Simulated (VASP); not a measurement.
# TiSb (NiAs type) (P6_3/mmc) in VASP: settings compared

The runs below take TiSb (NiAs type) through electric field gradients, with PBEsol, PBEsol+U.

Program: VASP 6.6.1. These are calculated values, not measurements. Logs are shortened: lines on timing, memory, paths and dates and some standing lists are left out, and cuts for length are marked.

### 1 The cell of the first run

The structure is hexagonal, space group P6_3/mmc (No. 194). Conventional cell: a = 3.990 Å, b = 3.990 Å, c = 6.184 Å, α = 90.00°, β = 90.00°, γ = 120.00°. Ti (site symmetry -3m) has 6 Sb at 2.77 Å and 2 Ti at 3.09 Å within 3.7 Å. Within 3.7 Å of Sb (site symmetry -6m2) lie 6 Ti at 2.77 Å.

### 2 Electric field gradients, PBEsol

File INCAR:

```
PREC = Accurate
ENCUT = 520
EDIFF = 1E-8
ISMEAR = -1
SIGMA = 0.05
LREAL = False
LASPH = True
NELM = 80
ALGO = Normal
ISIF = 2
LWAVE = False
LCHARG = False
GGA = PS
LEFG = True
NBANDS = 25
```

File KPOINTS:

```
Automatic mesh
0
Gamma
  12 12 7
```

File POSCAR:

```
TiSb
1.0
    3.9897275233      0.0000000000      0.0000000000
   -1.9948637617      3.4552053894      0.0000000000
    0.0000000000      0.0000000000      6.1837208126
Ti Sb
2 2
Direct
    0.0000000000      0.0000000000      0.0000000000
    0.0000000000      0.0000000000      0.5000000000
    0.3333333333      0.6666666667      0.2500000000
    0.6666666667      0.3333333333      0.7500000000
```

Potentials or basis: VASP PAW PBE potentials, release 64 (Ti_sv, Sb).

Run with:

```bash
> cat potpaw_PBE.64/Ti_sv/POTCAR potpaw_PBE.64/Sb/POTCAR > POTCAR
> mpirun -np 1 vasp_std > vasp.out
```

OUTCAR:

```text
PREC = Accurate
   ENCUT = 520
   EDIFF = 1E-8
   ISMEAR = -1
   LREAL = False
   LASPH = True
   NELM = 80
   ISIF = 2
   GGA = PS

 ion  position               nearest neighbor table
   1  0.000  0.000  0.000-   3 2.77   4 2.77   4 2.77   3 2.77   4 2.77   3 2.77
   2  0.000  0.000  0.500-   3 2.77   4 2.77   4 2.77   3 2.77   4 2.77   3 2.77
   3  0.333  0.667  0.250-   1 2.77   2 2.77   1 2.77   2 2.77   1 2.77   2 2.77
   4  0.667  0.333  0.750-   1 2.77   2 2.77   1 2.77   2 2.77   1 2.77   2 2.77

  LATTYP: Found a hexagonal cell.
 ALAT       =     3.9897275233
 C/A-ratio  =     1.5499105582

  Lattice vectors:

 A1 = (   3.9897275233,   0.0000000000,   0.0000000000)
 A2 = (  -1.9948637617,   3.4552053894,   0.0000000000)
 A3 = (   0.0000000000,   0.0000000000,   6.1837208126)

Analysis of symmetry for initial positions (statically):
=====================================================================
 Subroutine PRICEL returns:
 Original cell was already a primitive cell.

 Routine SETGRP: Setting up the symmetry group for a
 hexagonal supercell.

 Subroutine GETGRP returns: Found 24 space group operations
 (whereof 12 operations were pure point group operations)
 out of a pool of 24 trial point group operations.

The static configuration has the point symmetry D_3d.
 The point group associated with its full space group is D_6h.

Analysis of symmetry for dynamics (positions and initial velocities):
=====================================================================
 Subroutine PRICEL returns:
 Original cell was already a primitive cell.

 Routine SETGRP: Setting up the symmetry group for a
 hexagonal supercell.

 Subroutine GETGRP returns: Found 24 space group operations
 (whereof 12 operations were pure point group operations)
 out of a pool of 24 trial point group operations.

The dynamic configuration has the point symmetry D_3d.
 The point group associated with its full space group is D_6h.

 Subroutine INISYM returns: Found 24 space group operations
 (whereof 12 operations are pure point group operations),
 and found     1 'primitive' translations

----------------------------------------------------------------------------------------

                                     Primitive cell

  volume of cell :      85.2446

  direct lattice vectors                    reciprocal lattice vectors
     3.989727523  0.000000000  0.000000000     0.250643683  0.144709198  0.000000000
    -1.994863762  3.455205389  0.000000000     0.000000000  0.289418396  0.000000000
     0.000000000  0.000000000  6.183720813     0.000000000  0.000000000  0.161714934

  length of vectors
     3.989727523  3.989727523  6.183720813     0.289418396  0.289418396  0.161714934

  position of ions in fractional coordinates (direct lattice)
     0.000000000  0.000000000  0.000000000
     0.000000000  0.000000000  0.500000000
     0.333333333  0.666666667  0.250000000
     0.666666667  0.333333333  0.750000000

  ion indices of the primitive-cell ions
   primitive index   ion index
                 1           1
                 2           2
                 3           3
                 4           4

----------------------------------------------------------------------------------------

 KPOINTS: Automatic mesh

Automatic generation of k-mesh.
 Grid dimensions read from file:
 generate k-points for:   12   12    7

 Generating k-lattice:

  Cartesian coordinates                     Fractional coordinates (reciprocal lattice)
     0.020886974  0.012059100  0.000000000     0.083333333  0.000000000  0.000000000
     0.000000000  0.024118200  0.000000000     0.000000000  0.083333333  0.000000000
     0.000000000  0.000000000  0.023102133     0.000000000  0.000000000  0.142857143

  Length of vectors
     0.024118200  0.024118200  0.023102133

  Shift w.r.t. Gamma in fractional coordinates (k-lattice)
     0.000000000  0.000000000  0.000000000

 Subroutine IBZKPT returns following result:
 ===========================================

 Found     76 irreducible k-points:

 Following reciprocal coordinates:
            Coordinates               Weight
  0.000000  0.000000  0.000000      1.000000
  0.083333  0.000000  0.000000      6.000000
  0.166667 -0.000000  0.000000      6.000000
  0.250000  0.000000  0.000000      6.000000
  0.333333 -0.000000  0.000000      6.000000
  0.416667 -0.000000  0.000000      6.000000
[... 16 lines left out ...]
  0.250000  0.000000  0.142857     12.000000
  0.333333 -0.000000  0.142857     12.000000
 [... further k-points ...]
   k-points           NKPTS =     76   k-points in BZ     NKDIM =     76   number of bands    NBANDS=     25
   number of dos      NEDOS =    301   number of ions     NIONS =      4
   total plane-waves  NPLWV =  43200
   dimension x,y,z NGX =    30 NGY =   30 NGZ =   48
   dimension x,y,z NGXF=    60 NGYF=   60 NGZF=   96
   ions per type =               2   2
   NGX,Y,Z   is equivalent  to a cutoff of  12.50, 12.50, 12.90 a.u.
   NGXF,Y,Z  is equivalent  to a cutoff of  25.00, 25.00, 25.81 a.u.
 SYSTEM =  unknown system
   PREC   = accura    normal or accurate (medium, high low for compatibility)
   ISTART =      0    job   : 0-new  1-cont  2-samecut
   ICHARG =      2    charge: 1-file 2-atom 10-const
   ISPIN  =      1    spin polarized calculation?
   LNONCOLLINEAR =      F non collinear calculations
   LSORBIT =      F    spin-orbit coupling
   LASPH  =      T    aspherical Exc in radial PAW
   ENCUT  =  520.0 eV  38.22 Ry    6.18 a.u.   7.42  7.42 11.50*2*pi/ulx,y,z
   NELM   =     80;   NELMIN=  2; NELMDL= -5     # of ELM steps
   EDIFF  = 0.1E-07   stopping-criterion for ELM
   LREAL  =      F    real-space projection
   EDIFFG = 0.1E-06   stopping-criterion for IOM
   NSW    =      0    number of steps for IOM
   IBRION =     -1    ionic relax: 0-MD 1-quasi-New 2-CG
   NFREE  =      0    steps in history (QN), initial steepest desc. (CG)
   ISIF   =      2    stress and relaxation
   ISYM   =      2    0-nonsym 1-usesym 2-fastsym
   POTIM  = 0.5000    time-step for ionic-motion
   TEBEG  =    0.0;   TEEND  =   0.0 temperature during run
   PSTRESS=    0.0 pullay stress
   NELECT =      34.0000    total number of electrons
   NUPDOWN=      -1.0000    fix difference up-down
   EMIN   =  10.00;   EMAX   =-10.00  energy-range for DOS
   EFERMI =   0.00;   METHOD = LEGACY
   ISMEAR =    -1;   SIGMA  =   0.05  broadening in eV -4-tet -1-fermi 0-gaus
   EFERMI_NEDOS =   21; number of points for ismear=-14 and -15
   IALGO  =     38    algorithm
   IMIX   =      4    mixing-type and parameters
     AMIX     =   0.40;   BMIX     =  1.00
     AMIX_MAG =   1.60;   BMIX_MAG =  1.00
  volume/ion in A,a.u.               =      21.31       143.81
  Fermi-wavevector in a.u.,A,eV,Ry     =   1.205070  2.277251 19.758283  1.452193
  Thomas-Fermi vector in A             =   2.340777
   LORBIT       =      0    0 simple, 1 ext, 2 COOP (PROOUT), +10 PAW based schemes
   GGA     = PS    functional components
   LHFCALC =     F    Hartree Fock is set to
   AEXX    =    0.0000 exact exchange contribution
   IVDW    =     0    specifies the selected vdW correction
   LEPSILON=     F    determine dielectric tensor
   LRPA    =     F    only Hartree local field effects (RPA)
 non-spin polarized calculation
  energy-cutoff  :      520.00
  volume of cell :       85.24
 maximum number of plane-waves:      2327
 NGX is ok and might be reduce to    30
   NGX = 15   NGY = 15   NGZ = 23

 number of electron      34.0000012 magnetization

 Free energy of the ion-electron system (eV)
  ---------------------------------------------------
  ext. energy  EPLUGINS =         0.00000000
  ---------------------------------------------------
  free energy    TOTEN  =       -27.83295228 eV

  energy without entropy =      -27.80266167  energy(sigma->0) =      -27.81780698

 E-fermi :   8.6998     XC(G=0): -10.9093

 val. band max:        8.6887009726   @ k =   0.0000   0.0000   0.0000
 cond. band min:       8.7123834898   @ k =   0.2500   0.0833   0.4286
 fundamental gap:      0.0236825172
 Fermi energy:         8.6998265259

 k-point     1 :       0.0000    0.0000    0.0000
  band No.  band energies     occupation
      1     -48.3676      2.00000
      2     -48.3472      2.00000
      3     -24.8222      2.00000
      4     -24.8222      2.00000
      5     -24.7990      2.00000
      6     -24.7990      2.00000
[... 17 lines left out ...]
     24      11.6580      0.00000
     25      12.5078      0.00000

 k-point     2 :       0.0833    0.0000    0.0000
  band No.  band energies     occupation
      1     -48.3675      2.00000
      2     -48.3471      2.00000
      3     -24.8242      2.00000
      4     -24.8227      2.00000
      5     -24.8006      2.00000
      6     -24.7993      2.00000
[... 17 lines left out ...]
     24      11.6350      0.00000
     25      12.4157      0.00000

 k-point     3 :       0.1667   -0.0000    0.0000
  band No.  band energies     occupation
      1     -48.3672      2.00000
      2     -48.3468      2.00000
      3     -24.8298      2.00000
      4     -24.8241      2.00000
      5     -24.8048      2.00000
      6     -24.8001      2.00000
[... 17 lines left out ...]
     24      11.7236      0.00000
     25      12.0314      0.00000

 k-point     4 :       0.2500    0.0000    0.0000
  band No.  band energies     occupation
      1     -48.3668      2.00000
      2     -48.3464      2.00000
      3     -24.8373      2.00000
      4     -24.8260      2.00000
      5     -24.8106      2.00000
      6     -24.8011      2.00000
[... 17 lines left out ...]
     24      11.5614      0.00000
     25      12.2972      0.00000
[... 477 lines left out ...]
 k-point    22 :       0.1667   -0.0000    0.1429
  band No.  band energies     occupation
      1     -48.3662      2.00000
      2     -48.3478      2.00000
      3     -24.8285      2.00000
      4     -24.8229      2.00000
      5     -24.8061      2.00000
      6     -24.8013      2.00000
[... 17 lines left out ...]
     24      11.3768      0.00000
     25      12.1396      0.00000

 k-point    23 :       0.2500    0.0000    0.1429
  band No.  band energies     occupation
      1     -48.3658      2.00000
      2     -48.3474      2.00000
      3     -24.8360      2.00000
      4     -24.8248      2.00000
      5     -24.8120      2.00000
      6     -24.8023      2.00000
[... 17 lines left out ...]
     24      11.4578      0.00000
     25      12.2829      0.00000

 k-point    24 :       0.3333   -0.0000    0.1429
  band No.  band energies     occupation
      1     -48.3653      2.00000
      2     -48.3470      2.00000
      3     -24.8434      2.00000
      4     -24.8267      2.00000
      5     -24.8179      2.00000
      6     -24.8034      2.00000
[... 17 lines left out ...]
     24      11.3993      0.00000
     25      12.4874      0.00000

 [... further k-points ...]

------------------------ aborting loop because EDIFF is reached ----------------------------------------

  FORCE on cell =-STRESS in cart. coord.  units (eV):
  Direction    XX          YY          ZZ          XY          YZ          ZX
  --------------------------------------------------------------------------------------
  -------------------------------------------------------------------------------------
  Total        0.0678015      0.0678015      0.0952228     -0.0000000      0.0000000     -0.0000000
  in kB        1.2743327      1.2743327      1.7897183     -0.0000000      0.0000000     -0.0000000
  external PRESSURE =       1.4461279 kB  Pullay stress =       0.0000000 kB

 VOLUME and BASIS-vectors are now :
 -----------------------------------------------------------------------------
  energy-cutoff  :      520.00
  volume of cell :       85.24
      direct lattice vectors                 reciprocal lattice vectors
     3.989727523  0.000000000  0.000000000     0.250643683  0.144709198  0.000000000
    -1.994863762  3.455205389  0.000000000     0.000000000  0.289418396  0.000000000
     0.000000000  0.000000000  6.183720813     0.000000000  0.000000000  0.161714934

 POSITION                                       TOTAL-FORCE (eV/Angst)
 -----------------------------------------------------------------------------------
      0.00000      0.00000      0.00000         0.000000      0.000000     -0.000000
      0.00000      0.00000      3.09186        -0.000000      0.000000     -0.000000
     -0.00000      2.30347      1.54593         0.000000      0.000000     -0.000000
      1.99486      1.15174      4.63779        -0.000000     -0.000000      0.000000
 -----------------------------------------------------------------------------------
    total drift:                                0.000000      0.000000      0.000000

  FREE ENERGIE OF THE ION-ELECTRON SYSTEM (eV)
  ---------------------------------------------------
  free  energy   TOTEN  =       -27.8329522826 eV

  energy  without entropy=      -27.8026616720  energy(sigma->0) =      -27.81780698

 Electric field gradients (V/A^2)
---------------------------------------------------------------------
 ion       V_xx      V_yy      V_zz      V_xy      V_xz      V_yz
---------------------------------------------------------------------
   1      26.889    26.891   -53.779     0.002     0.000    -0.000
   2      26.889    26.891   -53.779     0.002    -0.000     0.000
   3     -16.849   -16.849    33.698    -0.000     0.000    -0.000
   4     -16.849   -16.849    33.698    -0.000     0.000     0.000
---------------------------------------------------------------------

 Electric field gradients after diagonalization (V/A^2)
 (convention: |V_zz| > |V_xx| > |V_yy|)
----------------------------------------------------------------------
 ion       V_xx      V_yy      V_zz     asymmetry (V_yy - V_xx)/ V_zz
----------------------------------------------------------------------
   1      26.892    26.887   -53.779       0.000
   2      26.892    26.887   -53.779       0.000
   3     -16.849   -16.849    33.698       0.000
   4     -16.849   -16.849    33.698       0.000
----------------------------------------------------------------------

           NMR quadrupolar parameters

 Cq : quadrupolar parameter    Cq=e*Q*V_zz/h
 eta: asymmetry parameters     (V_yy - V_xx)/ V_zz
 Q  : nuclear electric quadrupole moment in mb (millibarn)
----------------------------------------------------------------------
 ion       Cq(MHz)       eta       Q (mb)
----------------------------------------------------------------------
   1      -0.130       0.000       1.000
   2      -0.130       0.000       1.000
   3       0.081       0.000       1.000
   4       0.081       0.000       1.000
----------------------------------------------------------------------
```

It took 2.3 min on 1 thread of Intel Xeon Platinum 8488C (Sapphire Rapids), shared host; peak memory 0.29 GiB.

Results:

| Quantity | Value |
| --- | --- |
| Free energy | -27.8330 eV |
| Pressure | 0.1 GPa |
| Band gap on the k mesh | zero (bands 17 and 18 overlap by 0.48 eV) |
| Largest electric field gradient by atom | Ti -53.8; Sb +33.7 V/Å² |

Levels at points of the mesh, in eV from the Fermi level:
```
           k point  band 13  band 14  band 15  band 16  band 17  band 18  band 19  band 20  band 21  band 22
(0.00, 0.00, 0.00)    -2.59    -1.14    -0.28    -0.28    -0.01    -0.01     1.20     1.20     1.33     1.33
(0.50, 0.00, 0.00)    -2.97    -2.81    -2.45    -1.45    -1.36     0.69     0.75     0.80     0.84     1.37
```

Electric field gradients, principal values (V/Å²):
| atom | least | middle | greatest (by size) |
| --- | --- | --- | --- |
| 1 Ti | 26.887 | 26.892 | -53.779 |
| 2 Ti | 26.887 | 26.892 | -53.779 |
| 3 Sb | -16.849 | -16.849 | 33.698 |
| 4 Sb | -16.849 | -16.849 | 33.698 |

Caveat: without QUAD_EFG the Cq values of the log hold for a quadrupole moment of 1 mb, not for the nuclei; the PAW data sets were made with another functional, which shifts forces and pressure a little; spin-orbit coupling is left out, which moves the levels of the heavy elements.

(Part 1 of 2 ends here.)

The gap in the log of VASP goes by the Fermi energy; the results here count the filled bands.